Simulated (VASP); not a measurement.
# Mg2C: band edges, masses and strain, part 7 of 7

Wanted: where the band edges of Mg2C lie, how heavy the carriers are and how strain moves the gap. The cell is generated by rule, not measured, and may not be a known phase.

VASP 6.6.1, plane waves and PAW; the level of theory is named at each step.

So far. Step 12 (Bands of the strained cell, strain along x -0.5 %): On this path the gap is indirect, 0.71 eV, with the valence top at Γ and the conduction bottom at Z. The least direct gap is 2.30 eV. Step 16 (Orbitals for bands with HSE06): At this level the gap is 0.73 eV on the k-mesh of the self-consistent run, which can miss the band edges.

The structure was built from a prototype and need not be the compound's stable phase.

### Step 17. Bands with HSE06

This step: HSE06; plane waves and PAW (C, Mg); invented cell (VASP 6.6.1).

A quarter of screened exact exchange corrects much of the semilocal gap error; its cost forces a coarser mesh.

Contents of INCAR:

```
SYSTEM = Mg2C
PREC = Accurate
ENCUT = 520
EDIFF = 1E-06
NELM = 100
ISMEAR = 0
SIGMA = 0.02
LREAL = .FALSE.
ALGO = Normal
LHFCALC = .TRUE.
AEXX = 0.25
GGA = PE
HFSCREEN = 0.2
LASPH = .TRUE.
NBANDS = 10
PRECFOCK = Fast
LORBIT = 11
LWAVE = .FALSE.
LCHARG = .FALSE.
KPAR = 4
ISIF = 2
```

Contents of POSCAR:

```
Mg2C
1.0
    0.0000000000      2.5937200000      2.5937200000
    2.5937200000      0.0000000000      2.5937200000
    2.5937200000      2.5937200000      0.0000000000
C Mg
1 2
Direct
    0.0000000000      0.0000000000      0.0000000000
    0.2500000000      0.2500000000      0.2500000000
    0.7500000000      0.7500000000      0.7500000000
```

Contents of KPOINTS:

```
Automatic mesh
0
Gamma
6 6 6
0 0 0
```

Contents of KPOINTS_OPT:

```
Line mode
8
Line-mode
Reciprocal
  0.00000000   0.00000000   0.00000000 GAMMA
  0.50000000   0.00000000   0.50000000 X

  0.50000000   0.00000000   0.50000000 X
  0.50000000   0.25000000   0.75000000 W

  0.50000000   0.25000000   0.75000000 W
  0.37500000   0.37500000   0.75000000 K

  0.37500000   0.37500000   0.75000000 K
  0.00000000   0.00000000   0.00000000 GAMMA

  0.00000000   0.00000000   0.00000000 GAMMA
  0.50000000   0.50000000   0.50000000 L

  0.50000000   0.50000000   0.50000000 L
  0.62500000   0.25000000   0.62500000 U

  0.62500000   0.25000000   0.62500000 U
  0.50000000   0.25000000   0.75000000 W

  0.50000000   0.25000000   0.75000000 W
  0.50000000   0.50000000   0.50000000 L

  0.50000000   0.50000000   0.50000000 L
  0.37500000   0.37500000   0.75000000 K

  0.62500000   0.25000000   0.62500000 U
  0.50000000   0.00000000   0.50000000 X
```

PAW data sets: C and Mg (PBE family, release 64).

The WAVECAR or CHGCAR of an earlier step is read.

The run is started by

```console
$ mpirun -np 4 vasp_std
```

The log of the run:

```text
[banner, memory and clock lines left out]
running    4 mpi-ranks, on    1 nodes
 distrk:  each k-point on    1 cores,    4 groups
 distr:  one band on    1 cores,    1 groups

 POSCAR found type information on POSCAR C Mg
 POSCAR found :  2 types and       3 ions
 LDA part: xc-table for (Slater+PW92), standard interpolation
 found WAVECAR, reading the header
 POSCAR, INCAR and KPOINTS ok, starting setup
 FFT: planning ... GRIDC
 FFT: planning ... GRID_SOFT
 FFT: planning ... GRID
 reading WAVECAR
 the WAVECAR file was read successfully
 initial charge from wavefunction
 entering main loop
       N       E                     dE             d eps       ncg     rms          rms(c)
DAV:   1    -0.127581446222E+02   -0.12758E+02   -0.42452E-01   320   0.377E+00    0.451E-01
DAV:   2    -0.127606007923E+02   -0.24562E-02   -0.60023E-03   364   0.539E-01    0.318E-01
DAV:   3    -0.127599853683E+02    0.61542E-03   -0.28414E-04   360   0.131E-01    0.181E-01
DAV:   4    -0.127597642930E+02    0.22108E-03   -0.11004E-04   356   0.673E-02    0.101E-01
DAV:   5    -0.127596938525E+02    0.70441E-04   -0.35981E-05   348   0.420E-02    0.564E-02
DAV:   6    -0.127596698300E+02    0.24022E-04   -0.10821E-05   348   0.253E-02    0.306E-02
DAV:   7    -0.127596606463E+02    0.91837E-05   -0.35224E-06   310   0.144E-02    0.166E-02
DAV:   8    -0.127596579681E+02    0.26782E-05   -0.11354E-06   166   0.812E-03    0.928E-03
DAV:   9    -0.127596567999E+02    0.11682E-05   -0.46654E-07   160   0.550E-03    0.514E-03
DAV:  10    -0.127596567282E+02    0.71705E-07   -0.14575E-07   160   0.302E-03
   1 F= -.12759657E+02 E0= -.12759657E+02  d E =-.286787E-20
 Start KPOINTS_OPT (optional k-point list driver)
k-point batch [1-16\80]
       N       E                     dE             ncg
DAV:   1     0.265690473379E+03   -0.35665E+04      320
DAV:   2    -0.234664216961E+02   -0.28916E+03      440
DAV:   3    -0.463380509835E+02   -0.22872E+02      360
DAV:   4    -0.467125218635E+02   -0.37447E+00      364
DAV:   5    -0.467148428550E+02   -0.23210E-02      408
DAV:   6    -0.467148526598E+02   -0.98047E-05      402
DAV:   7    -0.467148527149E+02   -0.55157E-07      394
[...]
k-point batch [65-80\80]
       N       E                     dE             ncg
DAV:   1     0.252966338990E+03   -0.49775E+04      320
DAV:   2    -0.566902303798E+02   -0.30966E+03      500
DAV:   3    -0.784630609350E+02   -0.21773E+02      360
DAV:   4    -0.787498169130E+02   -0.28676E+00      374
DAV:   5    -0.787516716221E+02   -0.18547E-02      366
DAV:   6    -0.787516817588E+02   -0.10137E-04      376
DAV:   7    -0.787516818643E+02   -0.10548E-06      348
```

The job ended after 6.9 min (4 MPI ranks of AMD EPYC 7R43, shared host; peak memory 1.1 GiB; 27 min of CPU time).

From OUTCAR (step 17):

```text
   k-points           NKPTS =     16   k-points in BZ     NKDIM =    216   number of bands    NBANDS=     10

   NELECT =       8.0000    total number of electrons

  exchange ACFDT corr.  =         0.00000000  see jH, gK, PRB 81, 115126

 E-fermi :   4.0957

 k-point     1 :       0.0000    0.0000    0.0000
  band No.  band energies     occupation
      1      -8.5571      2.00000
      2       3.9715      2.00000
      3       3.9715      2.00000
      4       3.9715      2.00000
      5       7.2996      0.00000
      6      12.6174      0.00000
      7      12.6174      0.00000
      8      12.6174      0.00000
      9      15.5070      0.00000
    ...

  Total        3.5905452      3.5905452      3.5905452     -0.0000000      0.0000000      0.0000000
  in kB      164.8434551    164.8434551    164.8434551     -0.0000000      0.0000000      0.0000000
  external PRESSURE =     164.8434551 kB  Pullay stress =       0.0000000 kB

 POSITION                                       TOTAL-FORCE (eV/Angst)
 -----------------------------------------------------------------------------------
      0.00000      0.00000      0.00000        -0.000000     -0.000000     -0.000000
      1.29686      1.29686      1.29686        -0.000000     -0.000000     -0.000000
      3.89058      3.89058      3.89058         0.000000      0.000000      0.000000
 -----------------------------------------------------------------------------------
    total drift:                               -0.000000     -0.000000     -0.000000

  FREE ENERGIE OF THE ION-ELECTRON SYSTEM (eV)
  ---------------------------------------------------
  free  energy   TOTEN  =       -12.7596567282 eV

  energy  without entropy=      -12.7596567282  energy(sigma->0) =      -12.75965673

[... 7 parts as in an earlier step ...]

[... 9 further parts left out ...]
```

The PAW data sets were made with PBE, which is usual practice but a small mismatch for other functionals.

Numbers from this step:

```yaml
scf_cycles: 10
free_energy_toten: -12.76 eV
fermi_energy: 4.096 eV
pressure: 16.48 GPa
least_gap_on_mesh_and_path: 1.464 eV
least_direct_gap_on_mesh_and_path: 3.221 eV
valence_top_at_k: 0.05357, 0.05357, 0.1071
least_direct_gap_at_k: 0.5, 0, 0.5
```

The electronic bands at the labelled points (eV, zero at the valence-band top; v1 is the highest filled band, c1 the lowest empty one):

```
          point     v3     v2     v1    c1    c2     c3     c4
              Γ  -0.01  -0.01  -0.01  3.32  8.64   8.64   8.64
0.43 of the way  -2.26  -0.81  -0.81  4.57  7.40   8.32  10.00
              X  -4.67  -1.76  -1.76  1.46  5.96  12.00  12.00
0.57 of the way  -4.27  -2.53  -2.49  3.05  7.29   9.78  11.15
              W  -3.50  -3.50  -2.82  4.29  8.26   9.29   9.29
0.57 of the way  -3.96  -3.56  -1.88  3.63  7.95   9.36  10.58
              K  -4.06  -3.64  -1.37  3.15  7.76  10.28  10.94
0.43 of the way  -3.78  -1.94  -0.29  6.06  6.77   8.27   8.91
              Γ  -0.01  -0.01  -0.01  3.32  8.64   8.64   8.64
0.43 of the way  -2.57  -0.20  -0.20  4.92  8.43   8.51   8.51
              L  -5.59  -0.45  -0.45  5.56  7.20   7.20   7.69
0.43 of the way  -5.23  -1.64  -0.75  5.10  6.87   8.05   9.44
              U  -4.06  -3.64  -1.37  3.15  7.76  10.28  10.94
0.43 of the way  -3.96  -3.56  -1.88  3.63  7.95   9.36  10.58
              W  -3.50  -3.50  -2.82  4.29  8.26   9.29   9.29
0.57 of the way  -5.12  -1.86  -0.96  5.11  6.67   8.62   9.52
              L  -5.59  -0.45  -0.45  5.56  7.20   7.20   7.69
0.43 of the way  -5.23  -1.64  -0.75  5.10  6.87   8.05   9.44
              K  -4.06  -3.64  -1.37  3.15  7.76  10.28  10.94
      jump to U  -4.06  -3.64  -1.37  3.15  7.76  10.28  10.94
0.43 of the way  -4.47  -2.67  -1.63  2.25  6.68  11.30  11.44
              X  -4.67  -1.76  -1.76  1.46  5.96  12.00  12.00
```

Of the projections kept (C, Mg), the largest for each band there; the rest of the weight can lie on other orbitals:

```
point       v3      v2      v1       c1       c2       c3       c4
    Γ   C 0.85  C 0.85  C 0.85   C 0.73  Mg 1.00  Mg 1.00  Mg 1.00
    X  Mg 0.54  C 0.69  C 0.69  Mg 0.76  Mg 1.00   C 0.54   C 0.54
    W   C 0.53  C 0.53  C 0.58   C 0.71  Mg 0.74  Mg 0.65  Mg 0.65
    K  Mg 0.51  C 0.53  C 0.71  Mg 0.63  Mg 0.68  Mg 0.57  Mg 0.67
    Γ   C 0.85  C 0.85  C 0.85   C 0.73  Mg 1.00  Mg 1.00  Mg 1.00
    L  Mg 0.56  C 0.79  C 0.79  Mg 0.66  Mg 1.00  Mg 1.00   C 0.79
```

The electronic bands as a text plot (rows in eV, shown from -5.6 to 7.5 only):

```
    7.2 |   +       +      +            +++            +++    +
    6.6 |    ++    +        ++            + +        + + ++
    6.1 |      ++++         ++             +          +        ++
    5.6 |                     +        +++++          ++++
    5.0 |                  +         ++     +        +    +
    4.5 |  ++         +        +    +             +++      +
    3.9 | +          + +  +     ++ +         +   +          +
    3.4 |+   ++         ++        +           +++            +
    2.8 |           +                                         +
    2.3 |      +   +
    1.8 |       + +                                            ++
    1.2 |        +
    0.7 |
    0.1 |**                   *******
   -0.4 | **               *** *** * *******          ****
   -1.0 |   ***           *   *            ***       **   ***
   -1.5 |  *   ***      **     *    *       * **          *  ****
   -2.1 |   *     **   *    **                  *   **     *    *
   -2.6 |           ***    *         *           ***           *
   -3.1 |    **      *        *              *     **       * *
   -3.7 |      *     ****** **        *       ******         *
   -4.2 |       *  **   ****                  ***   *        **
   -4.8 |        **                    *     *             **  **
   -5.3 |                               *****        ******
         Γ       X    W  K        Γ      L     U  W     L   K|U X
```

At this level the gap is 1.46 eV.

### Step 18. Outcome

```yaml
gap_pbe: 0.732 eV
gap_hse06_without_spin_orbit_coupling: 1.46 eV
electron_masses_over_edge_bands_and_x_y_z: 0.20 to 0.47 electron masses
hole_masses_over_edge_bands_and_x_y_z: 0.62 to 1.2 electron masses
mean_electronic_dielectric_constant: 7.83
```

In this Fm-3m structure, which need not be the stable phase, the PBE gap is 0.73 eV and indirect; the smallest direct gap is 2.31 eV. HSE06, on a coarser mesh, gives 1.46 eV, 0.73 eV more. The two step lengths give masses within 1 % of each other, so the edges are near parabolic along x, y and z; other directions were not tested. An edge lies off the Cartesian axes of reciprocal space, where x, y and z need not be principal axes, so masses along them can mix longitudinal and transverse values. Stretching all axes by 0.5 % moves the gap by +2 meV. Where a small direct gap sets a mass, a semilocal functional that makes the gap too small makes the mass too light; phonons, excitons and temperature are left out.

[Lines on the potential files, build, host, timing and source positions are cut from VASP's logs without a mark.]

[Logs are printed without paths, hosts, clocks, repeated set-up lines and the standing remarks that a program may print on its own settings, such as how far it seeks lower states.]

[Hosts, paths, dates, database ids (printed as entryN), source tags and the programs' standing remarks are cut or masked in the printed files.]

[In band tables of VASP the shares of atoms and orbitals are scaled to a sum of 1 inside the atoms' spheres.]
